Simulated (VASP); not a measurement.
Output of a VASP run:

OUTCAR:
```
 ion  position               nearest neighbor table
   1  0.000  0.000  0.000-   2 2.30   2 2.30   2 2.30   2 2.30   2 2.30   2 2.30
   2  0.500  0.500  0.500-   1 2.30   1 2.30   1 2.30   1 2.30   1 2.30   1 2.30
  LATTYP: Found a face centered cubic cell.
 ALAT       =     4.5991988062
 Subroutine PRICEL returns:
 Original cell was already a primitive cell.
 Subroutine GETGRP returns: Found 48 space group operations
The static configuration has the point symmetry O_h .
The dynamic configuration has the point symmetry O_h .
 Subroutine INISYM returns: Found 48 space group operations
 Subroutine IBZKPT returns following result:
 Found    120 irreducible k-points:

 Following reciprocal coordinates:
            Coordinates               Weight
  0.000000  0.000000  0.000000      1.000000
  0.066667  0.000000  0.000000      8.000000
  0.133333  0.000000  0.000000      8.000000
  0.200000  0.000000  0.000000      8.000000
  0.266667  0.000000  0.000000      8.000000
  0.333333  0.000000  0.000000      8.000000
  0.400000  0.000000  0.000000      8.000000
  0.466667  0.000000  0.000000      8.000000
  0.066667  0.066667  0.000000      6.000000
  0.133333  0.066667  0.000000     24.000000
  0.200000  0.066667  0.000000     24.000000
  0.266667  0.066667  0.000000     24.000000
  0.333333  0.066667  0.000000     24.000000
  0.400000  0.066667  0.000000     24.000000
  0.466667  0.066667  0.000000     24.000000
 -0.466667  0.066667  0.000000     24.000000
 -0.400000  0.066667  0.000000     24.000000
 -0.333333  0.066667  0.000000     24.000000
 -0.266667  0.066667  0.000000     24.000000
 -0.200000  0.066667  0.000000     24.000000
 -0.133333  0.066667  0.000000     24.000000
 -0.066667  0.066667  0.000000     12.000000
  0.133333  0.133333  0.000000      6.000000
  0.200000  0.133333  0.000000     24.000000
  0.266667  0.133333  0.000000     24.000000
  0.333333  0.133333  0.000000     24.000000
  0.400000  0.133333  0.000000     24.000000
  0.466667  0.133333  0.000000     24.000000
 -0.466667  0.133333  0.000000     24.000000
 -0.400000  0.133333  0.000000     24.000000
 -0.333333  0.133333  0.000000     24.000000
 -0.266667  0.133333  0.000000     24.000000
 -0.200000  0.133333  0.000000     24.000000
 -0.133333  0.133333  0.000000     12.000000
  0.200000  0.200000  0.000000      6.000000
  0.266667  0.200000  0.000000     24.000000
  0.333333  0.200000  0.000000     24.000000
  0.400000  0.200000  0.000000     24.000000
  0.466667  0.200000  0.000000     24.000000
 -0.466667  0.200000  0.000000     24.000000
   k-points           NKPTS =    120   k-points in BZ     NKDIM =    120   number of bands    NBANDS=     11
   number of dos      NEDOS =    601   number of ions     NIONS =      2
   total plane-waves  NPLWV =  13824
   dimension x,y,z NGX =    24 NGY =   24 NGZ =   24
   dimension x,y,z NGXF=    48 NGYF=   48 NGZF=   48
   ions per type =               1   1
   PREC   = accura    normal or accurate (medium, high low for compatibility)
   ISTART =      0    job   : 0-new  1-cont  2-samecut
   ICHARG =      2    charge: 1-file 2-atom 10-const
   ISPIN  =      1    spin polarized calculation?
   LNONCOLLINEAR =      F non collinear calculations
   LSORBIT =      F    spin-orbit coupling
   INIWAV =      1    electr: 0-lowe 1-rand  2-diag
   ENCUT  =  520.0 eV  38.22 Ry    6.18 a.u.   6.05  6.05  6.05*2*pi/ulx,y,z
   NELM   =    100;   NELMIN=  2; NELMDL= -5     # of ELM steps
   EDIFF  = 0.1E-06   stopping-criterion for ELM
   LREAL  =      F    real-space projection
   NLSPLINE    = F    spline interpolate recip. space projectors
   LMAXMIX     =    4 max onsite mixed and CHGCAR
   VOSKOWN=      0    Vosko Wilk Nusair interpolation
   EDIFFG = 0.1E-05   stopping-criterion for IOM
   NSW    =      0    number of steps for IOM
   NBLOCK =      1;   KBLOCK =      1    inner block; outer block
   IBRION =     -1    ionic relax: 0-MD 1-quasi-New 2-CG
...
```

### OSZICAR
```
       N       E                     dE             d eps       ncg     rms          rms(c)
DAV:   1     0.109958627374E+03    0.10996E+03   -0.68981E+03  2656   0.143E+03
DAV:   2    -0.129712488598E+02   -0.12293E+03   -0.11957E+03  2930   0.421E+02
DAV:   3    -0.200054149220E+02   -0.70342E+01   -0.66481E+01  4376   0.105E+02
DAV:   4    -0.201850508582E+02   -0.17964E+00   -0.17785E+00  4096   0.119E+01
DAV:   5    -0.201877254710E+02   -0.26746E-02   -0.26765E-02  3577   0.118E+00    0.136E+01
DAV:   6    -0.173449236282E+02    0.28428E+01   -0.14160E+01  4298   0.450E+01    0.498E+00
DAV:   7    -0.172934425887E+02    0.51481E-01   -0.22095E-01  4180   0.528E+00    0.323E+00
DAV:   8    -0.172661246401E+02    0.27318E-01   -0.81743E-02  4110   0.285E+00    0.620E-01
DAV:   9    -0.172645430563E+02    0.15816E-02   -0.17361E-03  3369   0.330E-01    0.347E-01
DAV:  10    -0.172638944028E+02    0.64865E-03   -0.38019E-03  4278   0.525E-01    0.541E-02
DAV:  11    -0.172638842554E+02    0.10147E-04   -0.97031E-05  4734   0.113E-01    0.205E-02
DAV:  12    -0.172638852203E+02   -0.96483E-06   -0.76430E-06  4430   0.473E-02    0.836E-03
DAV:  13    -0.172638838935E+02    0.13267E-05   -0.37939E-06  4413   0.313E-02    0.153E-03
DAV:  14    -0.172638839329E+02   -0.39324E-07   -0.38748E-08  1995   0.275E-03
   1 F= -.17263884E+02 E0= -.17263884E+02  d E =0.000000E+00
```

### OUTCAR
```
------------------------ aborting loop because EDIFF is reached ----------------------------------------
  FORCE on cell =-STRESS in cart. coord.  units (eV):
  Direction    XX          YY          ZZ          XY          YZ          ZX
  --------------------------------------------------------------------------------------
  Total       -0.0106438     -0.0106438     -0.0106438      0.0000000     -0.0000000      0.0000000
  in kB       -0.7011638     -0.7011638     -0.7011638      0.0000000     -0.0000000      0.0000000
  external PRESSURE =      -0.7011638 kB  Pullay stress =       0.0000000 kB
  volume of cell :       24.32
      direct lattice vectors                 reciprocal lattice vectors
     0.000000000  2.299599403  2.299599403    -0.217429175  0.217429175  0.217429175
     2.299599403  0.000000000  2.299599403     0.217429175 -0.217429175  0.217429175
     2.299599403  2.299599403  0.000000000     0.217429175  0.217429175 -0.217429175
  FREE ENERGIE OF THE ION-ELECTRON SYSTEM (eV)
  ---------------------------------------------------
  free  energy   TOTEN  =       -17.2638839329 eV

  energy  without entropy=      -17.2638839329  energy(sigma->0) =      -17.26388393

 total charge

# of ion       s       p       d       tot
------------------------------------------
    1        2.231   6.251   1.253   9.735
    2        0.906   1.402   0.000   2.308
--------------------------------------------------
tot          3.137   7.653   1.253  12.043
```
(Selected blocks of OUTCAR.)

POSCAR:
```
ScC
1
    0.0000000000     2.2995994031     2.2995994031
    2.2995994031     0.0000000000     2.2995994031
    2.2995994031     2.2995994031     0.0000000000
Sc C
1 1
Direct
  0.0000000000   0.0000000000   0.0000000000
  0.5000000000   0.5000000000   0.5000000000
```

Reconstruct the remaining input files.

One answer among several that fit: the input of the run itself, LDA (Ceperley-Alder, Perdew-Zunger), plane waves, VASP's LDA PAW potentials (set 64).

### KPOINTS
```
Automatic
0
gamma
15 15 15
```

**INCAR**
```
SYSTEM = ScC
PREC = Accurate
ENCUT = 520
EDIFF = 1E-7
NELM = 100
ALGO = Normal
LREAL = .FALSE.
LASPH = .TRUE.
ISMEAR = -5
LMAXMIX = 4
LWAVE = .FALSE.
LCHARG = .TRUE.
LORBIT = 11
NEDOS = 601
ISIF = 2
```

POTCAR, in this order: Sc_sv C (LDA.64 set). Program: vasp_std.

For a metal the tetrahedron method with Blöchl corrections gives inexact stress and forces.

The structure comes from a computed database's ScC entry (Fm-3m); how it stands against other phases isn't given here. It was relaxed first, which changed the volume by -5 %. The electron count is odd and the run is not spin-polarised, which forces a metal.
